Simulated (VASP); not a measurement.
Method: PBEsol GGA, VASP's PBE PAW potentials (set 64) (plane waves; VASP).

Input for VASP

### KPOINTS
```
k-points along high-symmetry lines
12
Line-mode
Reciprocal
  0.000000   0.000000   0.000000 ! GAMMA
  0.500000   0.500000   0.500000 ! T

  0.500000   0.500000   0.500000 ! T
  0.768710   0.231290   0.500000 ! H_2

  0.500000  -0.231290   0.231290 ! H_0
  0.500000   0.000000   0.000000 ! L

  0.500000   0.000000   0.000000 ! L
  0.000000   0.000000   0.000000 ! GAMMA

  0.000000   0.000000   0.000000 ! GAMMA
  0.365645  -0.365645   0.000000 ! S_0

  0.634355   0.000000   0.365645 ! S_2
  0.500000   0.000000   0.500000 ! F

  0.500000   0.000000   0.500000 ! F
  0.000000   0.000000   0.000000 ! GAMMA
```

### INCAR
```
! general
SYSTEM  =  Al
PREC    =  Accurate
ENCUT   =  400
LREAL   =  .FALSE.
LASPH   =  .TRUE.
ICHARG  =  11

! electronic loop
EDIFF   =  1E-7
NELM    =  100
ALGO    =  Normal

! smearing
ISMEAR  =  0
SIGMA   =  0.05

! functional
GGA     =  PS

! output
LWAVE   =  .FALSE.
LCHARG  =  .FALSE.
LORBIT  =  11
```

### POSCAR
```
Al
9.372190
  0.1505557032   0.0869233912   0.4999999888
 -0.1505557032   0.0869233912   0.4999999888
  0.0000000000  -0.1738467824   0.4999999888
Al
2
Cart
  0.0000000000  -0.0000000000   0.3749724661
 -0.0000000000  -0.0000000000   1.1250275002
```

POTCAR, in this order: Al (PBE.64 set). Program: vasp_std. Read from the step before: CHGCAR.

The resulting files:

OSZICAR:
```
       N       E                     dE             d eps       ncg     rms          rms(c)
DAV:   1    -0.510609135876E+01   -0.51061E+01   -0.19718E+03  1183   0.517E+02
DAV:   2    -0.108518276387E+02   -0.57457E+01   -0.54630E+01  1694   0.434E+01
DAV:   3    -0.108926645633E+02   -0.40837E-01   -0.39604E-01  1708   0.481E+00
DAV:   4    -0.108928160950E+02   -0.15153E-03   -0.15150E-03  1736   0.247E-01
DAV:   5    -0.108928168647E+02   -0.76976E-06   -0.76989E-06  1645   0.137E-02
DAV:   6    -0.108928168766E+02   -0.11853E-07   -0.11174E-07  1799   0.147E-03
   1 F= -.10892817E+02 E0= -.10892096E+02  d E =-.144214E-02
```

OUTCAR:
```
 val. band max:        7.4261493234   @ k =   0.2727   0.2727   0.2727

 cond. band min:       7.4828838100   @ k =   0.5000  -0.0421   0.0421



 k-point     1 :       0.0000    0.0000    0.0000
  band No.  band energies     occupation
      1      -3.1060      2.00000
      2       3.4018      2.00000
      3       3.5594      2.00000
      4      19.8897      0.00000
      5      19.8900      0.00000
      6      20.0650      0.00000
      7      20.0659      0.00000

 k-point     2 :       0.0455    0.0455    0.0455
  band No.  band energies     occupation
      1      -3.0921      2.00000
      2       2.9017      2.00000
      3       4.0839      2.00000
      4      19.7943      0.00000
      5      19.7959      0.00000
      6      20.1576      0.00000
      7      20.1842      0.00000

 k-point     3 :       0.0909    0.0909    0.0909
  band No.  band energies     occupation
      1      -3.0503      2.00000
      2       2.3555      2.00000
      3       4.7035      2.00000
      4      19.3494      0.00000
      5      19.6651      0.00000
      6      19.6653      0.00000
      7      20.3840      0.00000

 k-point     4 :       0.1364    0.1364    0.1364
  band No.  band energies     occupation
      1      -2.9808      2.00000
      2       1.8324      2.00000
      3       5.3487      2.00000
      4      18.4681      0.00000
      5      19.5525      0.00000
      6      19.5526      0.00000
      7      20.6219      0.00000

 k-point     5 :       0.1818    0.1818    0.1818
  band No.  band energies     occupation
      1      -2.8834      2.00000
      2       1.3341      2.00000
      3       6.0179      2.00000
      4      17.5556      0.00000
      5      19.4614      0.00000
      6      19.4614      0.00000
      7      20.4821      0.00000

 k-point     6 :       0.2273    0.2273    0.2273
  band No.  band energies     occupation
      1      -2.7584      2.00000
      2       0.8610      2.00000
...
```

The density is held fixed in this step, so its total energy and stress have no physical meaning. The crystal is a metal: the "val. band max" and "cond. band min" lines don't give a gap. They only give the levels on either side of the Fermi level that this run finds by filling the k-points of the path. These don't sample the whole zone evenly, so that level and the occupations aren't the crystal's own: take the Fermi level from the self-consistent run on a full mesh.

The structure was generated: Al was put into the A7 type (R-3m), which need not be its known phase. It was relaxed first, which changed the volume by -11 % and took it almost to fcc, Al's known phase, described here in a two-atom cell. The k-path was laid out for the cell before relaxation, so its points H_0, H_2, S_0 and S_2 don't lie exactly at the relaxed cell's special points of those names.
